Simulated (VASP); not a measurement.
The input files of a VASP run:

### POSCAR
```
Sr(AlH)2
1
    4.5394800000     0.0000000000     0.0000000000
   -2.2697400000     3.9313050000     0.0000000000
    0.0000000000     0.0000000000     4.7088800000
Sr Al H
1 2 2
Direct
  0.0000000000   0.0000000000   0.0000000000
  0.3333330000   0.6666670000   0.5393300000
  0.6666670000   0.3333330000   0.4606700000
  0.3333330000   0.6666670000   0.9029900000
  0.6666670000   0.3333330000   0.0970100000
```

### INCAR
```
SYSTEM = Sr(AlH)2
PREC = Accurate
ENCUT = 520
EDIFF = 1E-6
NELM = 60
ALGO = Normal
LREAL = .FALSE.
LASPH = .TRUE.
ISMEAR = 1
SIGMA = 0.1
GGA = PE
LMAXMIX = 4
LWAVE = .FALSE.
LCHARG = .FALSE.
ISIF = 2
```

KPOINTS:
```
Automatic mesh
0
Gamma
6 6 5
0 0 0
```

POTCAR, in this order: H Al Sr_sv (PBE.64 set). Program: vasp_std.

Output

File standard output:
```
 POSCAR found type information on POSCAR SrAlH
 POSCAR found :  3 types and       5 ions
 Reading from existing POTCAR
 Reading from existing POTCAR
 WARNING: type information on POSCAR and POTCAR are incompatible
 POTCAR overwrites the type information in POSCAR
 typ   1 type information:  Sr H
 WARNING: type information on POSCAR and POTCAR are incompatible
 POTCAR overwrites the type information in POSCAR
 typ   3 type information:  H  Sr
 LDA part: xc-table for (Slater+PW92), standard interpolation

 -----------------------------------------------------------------------------
|                                                                             |
|           W    W    AA    RRRRR   N    N  II  N    N   GGGG   !!!           |
|           W    W   A  A   R    R  NN   N  II  NN   N  G    G  !!!           |
|           W    W  A    A  R    R  N N  N  II  N N  N  G       !!!           |
|           W WW W  AAAAAA  RRRRR   N  N N  II  N  N N  G  GGG   !            |
|           WW  WW  A    A  R   R   N   NN  II  N   NN  G    G                |
|           W    W  A    A  R    R  N    N  II  N    N   GGGG   !!!           |
|                                                                             |
|     The distance between some ions is very small. Please check the          |
|     nearest-neighbor list in the OUTCAR file.                               |
|     I HOPE YOU KNOW WHAT YOU ARE DOING!                                     |
|                                                                             |
 -----------------------------------------------------------------------------

 POSCAR, INCAR and KPOINTS ok, starting setup
 WAVECAR not read
 entering main loop
       N       E                     dE             d eps       ncg     rms          rms(c)
DAV:   1     0.161599012659E+03    0.16160E+03   -0.13007E+04   918   0.139E+03
DAV:   2     0.183205117356E+02   -0.14328E+03   -0.14184E+03  1179   0.298E+02
DAV:   3     0.825745871881E+01   -0.10063E+02   -0.97802E+01  1729   0.621E+01
DAV:   4     0.791175716355E+01   -0.34570E+00   -0.34395E+00  1266   0.105E+01
DAV:   5     0.789892601065E+01   -0.12831E-01   -0.12806E-01  1478   0.163E+00    0.421E+01
DAV:   6     0.853812895539E+01    0.63920E+00   -0.54076E-01  1214   0.618E+00    0.240E+01
DAV:   7     0.874399130291E+01    0.20586E+00   -0.76216E-01  1529   0.649E+00    0.172E+00
DAV:   8     0.874518706660E+01    0.11958E-02   -0.80850E-02  1204   0.226E+00    0.616E-01
DAV:   9     0.874505128507E+01   -0.13578E-03   -0.46413E-03  1216   0.537E-01    0.231E-01
DAV:  10     0.874490158613E+01   -0.14970E-03   -0.59381E-04  1599   0.178E-01    0.630E-02
DAV:  11     0.874488492252E+01   -0.16664E-04   -0.59758E-05  1368   0.515E-02    0.297E-02
DAV:  12     0.874487754811E+01   -0.73744E-05   -0.11523E-05  1229   0.262E-02    0.834E-03
DAV:  13     0.874487553728E+01   -0.20108E-05   -0.29241E-06   858   0.121E-02    0.413E-03
DAV:  14     0.874487573358E+01    0.19630E-06   -0.23232E-07   581   0.407E-03
   1 F= 0.87448757E+01 E0= 0.87453565E+01  d E =-.144224E-02
```

File OUTCAR:
```
------------------------ aborting loop because EDIFF is reached ----------------------------------------
  FORCE on cell =-STRESS in cart. coord.  units (eV):
  Direction    XX          YY          ZZ          XY          YZ          ZX
  --------------------------------------------------------------------------------------
  Total        3.2819662      3.2819662     94.2091307      0.0000000      0.0000000     -0.0000000
  in kB       62.5726032     62.5726032   1796.1520977      0.0000000      0.0000000     -0.0000000
  external PRESSURE =     640.4324347 kB  Pullay stress =       0.0000000 kB
  volume of cell :       84.04
      direct lattice vectors                 reciprocal lattice vectors
     4.539480000  0.000000000  0.000000000     0.220289549  0.127184230  0.000000000
    -2.269740000  3.931305000  0.000000000     0.000000000  0.254368460  0.000000000
     0.000000000  0.000000000  4.708880000     0.000000000  0.000000000  0.212364724
 POSITION                                       TOTAL-FORCE (eV/Angst)
 -----------------------------------------------------------------------------------
      0.00000      0.00000      0.00000        -0.000000      0.000000      0.000000
     -0.00000      2.62087      2.53964        -0.000000      0.000000    -27.656970
      2.26974      1.31043      2.16924        -0.000000     -0.000000     27.656970
     -0.00000      2.62087      4.25207         0.000000      0.000000     24.815062
      2.26974      1.31043      0.45681         0.000000      0.000000    -24.815062
 -----------------------------------------------------------------------------------
    total drift:                                0.000000      0.000000      0.000000
  FREE ENERGIE OF THE ION-ELECTRON SYSTEM (eV)
  ---------------------------------------------------
  free  energy   TOTEN  =         8.7448757336 eV

  energy  without entropy=        8.7463179767  energy(sigma->0) =        8.74535648
```
(Selected blocks of OUTCAR.)

Question: Read the log: what went wrong, and how is it fixed?

Answer: The cause: POTCAR lists the elements in another order than POSCAR. The run ends without an error. Against the sound run, the pressure increases by 64.11 GPa; the largest force rises by 27.605 eV/Å. To mend it, use POTCAR Sr_sv Al H of the PBE.64 set.

The mended run (PBE GGA, plane waves, VASP's PBE PAW potentials (set 64)) converges, and its OSZICAR ends with
```
   1 F= -.17395278E+02 E0= -.17395236E+02  d E =-.127047E-03
```

The structure comes from a computed database's Al2SrH2 entry (P-3m1); how it stands against other phases isn't given here. The cell was not relaxed at this level. The electron count is odd and the run is not spin-polarised, which forces a metal.
